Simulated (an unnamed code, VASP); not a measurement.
# Te2Mo (2H-MoTe2 4 layers, 2H (AA')) in two plane-wave programs

Aim: how closely do two programs agree when they are given the same cell, functional and k mesh? Of the first pair: The structure shown is the start of the unnamed-code relaxation below; VASP solves that cell, so the two are compared at the walk's first step.

Program: the unnamed code. Level of theory: plane waves, with VASP 6.6.1 beside it; PBE with D3(BJ). Results are calculated unless marked as measured.

## (1) The structure

The cell holds 12 atoms: 8 Te and 4 Mo. Cell: a = 3.550 Å, b = 3.550 Å, c = 80.996 Å, α = 90.0°, β = 90.0°, γ = 120.0°. Vacuum lies along c.

## (2) the unnamed code: relaxation, PBE with D3(BJ)

The unnamed code runs on its PAW soft_1 files.

The two programs are compared at the cell with which this relaxation starts, whose forces are those of its first step.

Input file input.yaml:

```yaml
crystal:
  lattice:
    - [3.55, 0.0, 0.0]
    - [-1.775, 3.0743901834, 0.0]
    - [0.0, 0.0, 80.9964105232]
  atoms:
    - { symbol: Te, position: [0.3333333333, 0.6666666667, 0.3456943316] }
    - { symbol: Mo, position: [0.0, 0.0, 0.3689922939] }
    - { symbol: Te, position: [0.3333333333, 0.6666666667, 0.3922902561] }
    - { symbol: Te, position: [0.0, 0.0, 0.4330328024] }
    - { symbol: Mo, position: [0.3333333333, 0.6666666667, 0.4563307646] }
    - { symbol: Te, position: [0.0, 0.0, 0.4796287269] }
    - { symbol: Te, position: [0.3333333333, 0.6666666667, 0.5203712731] }
    - { symbol: Mo, position: [0.0, 0.0, 0.5436692354] }
    - { symbol: Te, position: [0.3333333333, 0.6666666667, 0.5669671976] }
    - { symbol: Te, position: [0.0, 0.0, 0.6077097439] }
    - { symbol: Mo, position: [0.3333333333, 0.6666666667, 0.6310077061] }
    - { symbol: Te, position: [0.0, 0.0, 0.6543056684] }
  periodic: [true, true, false]
kpoints:
  mp_grid: { grid: [12, 12, 1] }
hamiltonian:
  xc: pbe
  dispersion: d3bj
  pseudopotentials: { kind: paw, paw: { folder: soft_1 } }
scf:
  occupations: { method: fermi_dirac, width: 0.05 }
  convergence: { dr2_threshold: 1.0e-09 }
relax:
  f_tol: 0.004
  max_steps: 90
  cell: {}
output:
  write_potential: true
  write_density: true
  volumetric_format: npy
```

Command:

```bash
$ dft run input.yaml --threads 4 --pin off --max-ram 12288MiB --backend cpu --events-out ev --progress --plain --runs-dir out
```

Numbers of over 12 decimals in the logs are rounded to 6 here.

The program printed:

```text
Warning: relax.cell: scf.convergence.dr2_threshold = 1e-9 eV is looser than the 9.79792794389e-11 eV advised for a relaxation that steers and ends on the stress (1e-10 eV for each atom of the cell: 12, times the square of relax.cell.stress_2d_tol = 0.05 N/m over 35.0 Å (the atoms' height at the walk's start and 5 Å past either face), 1.429e-2 GPa, over a crystal's default 0.05). What an SCF threshold leaves in a stress goes as its square root, and in the free energy as the threshold itself, and one threshold admits the most on a small cell: [figures from the program's tests cut] Set scf.convergence.dr2_threshold to 9.79792794389e-11 eV or tighter. [rest of the remark cut]
Engine: dft, x86_64-unknown-linux-gnu
Pseudopotentials: kind: paw
Pseudopotential: Te, paw, valence charge 16, recommended cutoff 420 eV (normal), soft_1/Te.paw
Pseudopotential: Mo, paw, valence charge 14, recommended cutoff 420 eV (normal), soft_1/Mo.paw
Functional definition: PBE
  parameter kappa = 0.804
  parameter beta = 0.066725
  exchange = pbe_x(kappa = kappa, mu = beta*pi^2/3)
  correlation = pbe_c(beta = beta)
Crystal: 12 atoms, lattice volume = 884.002 Å³
Basis set: ecut = 420 eV, 17089 PW (Γ), exchange–correlation on 48×48×1152 points (8 copies of the dense FFT grid, shifted against one another)
Bands: 111, of which v1, the nominal top of the filled ones, is band 92 counted from 1 (91 counted from 0)
Symmetry: 12 space group operations
Space group: P-3m1 (ITA 164), of the structure as read, at distance tolerance 9.6e-5 Å
k-points: 19 of 144
Non-local potential: Te, projectors of the file, l = 0: 2, l = 1: 2, l = 2: 2, l = 3: 1
Non-local potential: Mo, projectors of the file, l = 0: 3, l = 1: 2, l = 2: 2, l = 3: 1
PAW form: soft (Blöchl's): semilocal exchange-correlation on the pseudo side does not see the compensation charge
PAW one-centre angular grid: Te, 590 points (default); XC on 64 Gauss nodes
PAW one-centre angular grid: Mo, 590 points (default); XC on 64 Gauss nodes
Initial density: superposition of atomic densities (neutral atoms: chi_scale 0, normalization atom)
Initial wavefunctions: pseudopotential atomic-orbital guess
Functional: x = pbe(κ = 0.804, μ = 0.219515), c = pbe(β = 0.066725)
SCF iter   1: F=—  HF=-75676.105637 eV  |F-HF|=—  |Δ(HF+E_count)|=         —  Δρ=3.05e-2  dr2=1.19e1  ethr=3.10e-3  ⟨swp⟩=16.1  Hψ=13169  notcnv=0  defer=14
preconditioner: auto → Resta (q_TF=auto, 2.100 Å⁻¹)  ε∞=3.1  [insulator: Δε(μ)=0.749 eV  Ē_g=7.311 eV  σ=0.050 eV  W_gap=1.00  n_scr=132 (ndim 8)  ℏωp=10.6 eV  f_vac=0.642  D(μ)=0.00/eV (n_scr^D=0)  ε∞_Penn≈3.1  vacuum switching on, ρ_ref=3.9e-3 e/Å³]
SCF iter   2: F=—  HF=-75674.806992 eV  |F-HF|=—  |Δ(HF+E_count)|=    1.30e0  Δρ=1.97e-2  dr2=1.43e1  ethr=3.10e-3  ⟨swp⟩=4.1  Hψ=4948  notcnv=0  defer=115
SCF iter   3: F=—  HF=-75673.549497 eV  |F-HF|=—  |Δ(HF+E_count)|=    1.26e0  Δρ=1.11e-2  dr2=1.44e0  ethr=3.10e-3  ⟨swp⟩=3.9  Hψ=3616  notcnv=0  defer=110
SCF iter   4: F=—  HF=-75673.302686 eV  |F-HF|=—  |Δ(HF+E_count)|=   2.47e-1  Δρ=3.25e-3  dr2=8.56e-2  ethr=7.85e-4  ⟨swp⟩=3.3  Hψ=3593  notcnv=0  defer=91
SCF iter   5: F=—  HF=-75673.293871 eV  |F-HF|=—  |Δ(HF+E_count)|=   8.82e-3  Δρ=1.02e-3  dr2=3.55e-2  ethr=4.65e-5  ⟨swp⟩=3.4  Hψ=4260  notcnv=0  defer=91
SCF iter   6: F=—  HF=-75673.291349 eV  |F-HF|=—  |Δ(HF+E_count)|=   2.52e-3  Δρ=3.86e-4  dr2=2.45e-3  ethr=1.93e-5  ⟨swp⟩=2.9  Hψ=2951  notcnv=0  defer=91
SCF iter   7: F=—  HF=-75673.291572 eV  |F-HF|=—  |Δ(HF+E_count)|=   2.23e-4  Δρ=1.52e-4  dr2=1.83e-3  ethr=1.33e-6  ⟨swp⟩=3.5  Hψ=3682  notcnv=0  defer=91
SCF iter   8: F=—  HF=-75673.291560 eV  |F-HF|=—  |Δ(HF+E_count)|=   1.15e-5  Δρ=8.25e-5  dr2=5.25e-4  ethr=9.93e-7  ⟨swp⟩=2.7  Hψ=2728  notcnv=0  defer=91
SCF iter   9: F=—  HF=-75673.291559 eV  |F-HF|=—  |Δ(HF+E_count)|=   1.64e-6  Δρ=3.96e-5  dr2=6.44e-5  ethr=2.86e-7  ⟨swp⟩=2.3  Hψ=2758  notcnv=0  defer=91
SCF iter  10: F=—  HF=-75673.291576 eV  |F-HF|=—  |Δ(HF+E_count)|=   1.75e-5  Δρ=3.56e-5  dr2=9.79e-5  ethr=3.50e-8  ⟨swp⟩=3.1  Hψ=3318  notcnv=0  defer=91
SCF iter  11: F=—  HF=-75673.291571 eV  |F-HF|=—  |Δ(HF+E_count)|=   5.70e-6  Δρ=1.07e-5  dr2=8.14e-6  ethr=3.50e-8  ⟨swp⟩=2.7  Hψ=2658  notcnv=0  defer=91
SCF iter  12: F=—  HF=-75673.291997 eV  |F-HF|=—  |Δ(HF+E_count)|=   4.27e-4  Δρ=1.06e-5  dr2=3.72e-6  ethr=4.43e-9  ⟨swp⟩=3.1  Hψ=3172  notcnv=0  defer=91
[...]
dispersion: the relaxed geometry stands within reach of a switch of an atom's C6, across which e_disp changes (each atom's share, over what another start of this relaxation can change, counted as every distance, over a cell that relax.cell.fix or crystal.periodic holds in part: site 1 (Mo), some 0.19 eV, crossed with farther neighbours; site 4 (Mo), some 0.22 eV, crossed with farther neighbours; site 7 (Mo), some 0.22 eV, crossed with farther neighbours; site 10 (Mo), some 0.19 eV, crossed with farther neighbours; some 0.82 eV in sum): a start on the other side of the switch can end at another minimum, lower or higher, and the walk did not compare the two: [rest of the remark cut]
SCF converged after 6 iterations
Free energy (F): -75673.762288 eV
Harris-Foulkes:  -75673.762288 eV  (|F-HF|=1.63e-9)
Internal energy: -75673.762199 eV  (E = F + TS)
E sigma→0 (E₀):  -75673.762244 eV
Entropy (-TS):   -0.000089 eV (-0.007 meV/atom)
Fermi energy:    -4.286782 eV
--- Per-component energies (eV) ---
  E_band       = -5444.745165
  E_kinetic    = 3074.666292
  E_local      = -3259548.990847  (includes V_loc(G=0)·N_el)
  E_nonlocal   = 1130.304935
  E_hartree    = 1627706.720744
  E_xc         = -1686.031700
  E_vxc        = -1696.677074  (∫ρ·V_xc dr)
  E_paw        = -50224.607818  (= ΣΔE_a)
  E_vpaw       = -3817.472040  (= ΣTr[D̂ρ^β])
  E_aug_tail   = 0.000936  (compensation charges beyond the density's cutoff)
  E_ewald      = 1603880.341058
  E_disp       = -6.165799  (pairwise vdW)
  E_smearing   = -0.000089  (= −TS)
  E_closure    = 0.000000  (closes the sum)
  Σ components = -75673.762288   (vs F -75673.762288, Δ=0.00e0)
--- Forces (eV/Å), atoms counted from 1 ---
  atom   1  Te     0.00000000    -0.00000000     0.00018830
  atom   2  Mo    -0.00000000     0.00000000     0.00011215
  atom   3  Te     0.00000000    -0.00000000     0.00082058
  atom   4  Te    -0.00000000     0.00000000    -0.00145900
  atom   5  Mo     0.00000000    -0.00000000    -0.00055635
  atom   6  Te    -0.00000000     0.00000000    -0.00044182
  atom   7  Te     0.00000000    -0.00000000     0.00044182
  atom   8  Mo    -0.00000000     0.00000000     0.00055635
  atom   9  Te     0.00000000    -0.00000000     0.00145900
  atom  10  Te    -0.00000000     0.00000000    -0.00082058
  atom  11  Mo     0.00000000    -0.00000000    -0.00011215
  atom  12  Te    -0.00000000     0.00000000    -0.00018830
  max |Σ_I F_I| component: 1.04e-17 eV/Å
--- 2D stress c σ (N/m, compression-positive) ---
       -0.003498       0.000000      -0.000000
        0.000000      -0.003498      -0.000000
       -0.000000      -0.000000      -0.000000
  P = ½ c Tr σ = -0.0035 N/m
--- Band table (eV; the first three rows and the last of 19) ---
  k-point 0: bands = [... 88 lower, -5.6333, -4.7417, -4.6719, -4.6339, -1.7502, -1.7502, -1.7171, -1.7171, ... 15 higher]
  k-point 1: bands = [... 88 lower, -5.5208, -4.7323, -4.7128, -4.6775, -2.1173, -2.0979, -2.0607, -1.9953, ... 15 higher]
  k-point 2: bands = [... 88 lower, -5.5471, -5.1083, -5.0541, -4.9575, -2.8406, -2.7887, -2.6968, -2.6197, ... 15 higher]
  k-point 18: bands = [... 88 lower, -4.9878, -4.9164, -4.8189, -4.7368, -3.6337, -3.6337, -3.6229, -3.6229, ... 15 higher]
  the weakly bound empty levels are not read free of the cell's end (no_gap_told)
--- Relaxed structure (9 steps of the walk, 7 accepted, 1 SCFs on fresh bases) ---
  F+E_penalty+E_count = -75673.76228783 eV   max|allowed force component| = 1.459e-3 eV/Å   (the final SCF, on the basis selected at the relaxed cell)
  cell:  # Å, volume = 858.6181 Å³
    - [3.498661, 0, 0]
    - [-1.749330, 3.029929, 0]
    - [0, 0, 80.9964105232]
  atoms:
    - { symbol: Te, position: [0.333333, 0.666667, 0.350697] }
    - { symbol: Mo, position: [1.1267817874562206e-17, -4.685330329317902e-17, 0.373128] }
    - { symbol: Te, position: [0.333333, 0.666667, 0.395583] }
    - { symbol: Te, position: [1.036168968171876e-17, -4.8665559678865975e-17, 0.435309] }
    - { symbol: Mo, position: [0.333333, 0.666667, 0.457734] }
    - { symbol: Te, position: [9.510631005559745e-18, -5.0367677031184005e-17, 0.480160] }
    - { symbol: Te, position: [0.333333, 0.666667, 0.519840] }
    - { symbol: Mo, position: [8.567816377071266e-18, -5.225330628816096e-17, 0.542266] }
    - { symbol: Te, position: [0.333333, 0.666667, 0.564691] }
    - { symbol: Te, position: [7.646446356102757e-18, -5.409604633009792e-17, 0.604417] }
    - { symbol: Mo, position: [0.333333, 0.666667, 0.626872] }
    - { symbol: Te, position: [6.813242329079056e-18, -5.576245438414532e-17, 0.649303] }
```

It took 4.6 min on 4 threads of Intel Xeon Platinum 8488C (Sapphire Rapids), shared host; peak memory 2.9 GiB.

[end of part 1 of 2]

[Lines on the potential files, build, host, timing and source positions are cut from VASP's logs without a mark.]

[Logs are printed without paths, hosts, clocks, repeated set-up lines and the standing remarks that a program may print on its own settings, such as how far it seeks lower states.]

[Hosts, paths, dates, database ids (printed as entryN), source tags and the programs' standing remarks are cut or masked in the printed files.]

[VASP runs that did not converge can be left out without a line of their own.]
